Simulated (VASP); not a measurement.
Computed with PBE GGA, VASP's PBE PAW potentials (set 64) (plane waves; VASP).

VASP ran on this input.

### INCAR
```
! general
SYSTEM  = MnF2
PREC    = Accurate
ENCUT   = 400
LREAL   = F
LASPH   = T   ! aspherical one-centre terms

! electronic loop
EDIFF   = 1E-6   ! SCF stop (eV)
NELM    = 100
ALGO    = Normal   ! blocked Davidson
LMAXMIX = 4   ! l cut-off of mixed one-centre charges

! smearing
ISMEAR  = -1   ! Fermi-Dirac
SIGMA   = 0.02

! functional
GGA     = PE   ! PBE

! spin
ISPIN   = 2

! ions
ISIF    = 2   ! forces and stress, cell fixed

! output
LWAVE   = F
LCHARG  = F
LORBIT  = 11   ! lm-projected
```

POSCAR:
```
MnF2
4.873060
  1.0000000000   0.0000000000   0.0000000000
  0.0000000000   1.0000000000   0.0000000000
  0.0000000000   0.0000000000   0.6793329038
Mn F
2 4
Cartesian
  0.5000000000   0.5000000000   0.3396664519
  0.0000000000   0.0000000000   0.0000000000
  0.6951700000   0.6951700000   0.0000000000
  0.3048300000   0.3048300000   0.0000000000
  0.8048300000   0.1951700000   0.3396664519
  0.1951700000   0.8048300000   0.3396664519
```

File KPOINTS:
```
Regular mesh
0
G
 4 4 5
0 0 0
```

### KPOINTS_OPT
```
k-points along high-symmetry lines
6
Line-mode
Reciprocal
  0.000000   0.000000   0.000000 ! GAMMA
  0.000000   0.500000   0.000000 ! X

  0.000000   0.500000   0.000000 ! X
  0.500000   0.500000   0.000000 ! M

  0.500000   0.500000   0.000000 ! M
  0.000000   0.000000   0.000000 ! GAMMA

  0.000000   0.000000   0.000000 ! GAMMA
  0.000000   0.000000   0.500000 ! Z

  0.000000   0.000000   0.500000 ! Z
  0.000000   0.500000   0.500000 ! R

  0.000000   0.500000   0.500000 ! R
  0.500000   0.500000   0.500000 ! A

  0.500000   0.500000   0.500000 ! A
  0.000000   0.000000   0.500000 ! Z

  0.000000   0.500000   0.000000 ! X
  0.000000   0.500000   0.500000 ! R

  0.500000   0.500000   0.000000 ! M
  0.500000   0.500000   0.500000 ! A
```

POTCAR, in this order: Mn_pv F (PBE.64 set). Program: vasp_std. The INCAR's MAGMOM line, left out here, starts the run ferromagnetic, with 4 μB on each Mn and 0 on F; the real ground state of MnF2 is antiferromagnetic.

**Question.** What will the output report for the number of irreducible k-points (NKPTS), largest plane-wave count, number of space-group operations, FFT grid (NGX, NGY, NGZ)?

**Answer.** 
```json
{
 "number of irreducible k-points (NKPTS)": "18",
 "largest_plane_wave_count": "1441",
 "number_of_space_group_operations": "16",
 "FFT grid (NGX, NGY, NGZ)": "32 × 32 × 24"
}
```

The structure comes from a computed database's MnF2 entry (P4_2/mnm); how it stands against other phases isn't given here. The cell was not relaxed at this level.
